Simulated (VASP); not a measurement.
```
CELL_PARAMETERS angstrom
      0.00000     1.80657     1.80657
      1.80657     0.00000     1.80657
      1.80657     1.80657     0.00000
ATOMIC_POSITIONS crystal
  B  0.00000 0.00000 0.00000
  N  0.25000 0.25000 0.25000
```

All values below come from r2SCAN meta-GGA, VASP's PBE PAW potentials (set 64) (plane waves; VASP). Numerical set-up: 520 eV cut-off, 12×12×12 Γ-centred mesh, Gaussian smearing of 0.050 eV, potentials B N.

### Question
The job: BN (zinc blende), 2 atoms, r2SCAN, static run, 520 eV, 12×12×12 Γ-centred mesh. Roughly how much core time does it take on a busy server core?

### Answer
About 30 core-seconds (one run on a shared machine, a rough figure). It had 72 irreducible k-points, 8 bands, up to 332 plane waves and 19 electronic steps.

The compound is BN in the zinc blende structure. It was relaxed first.
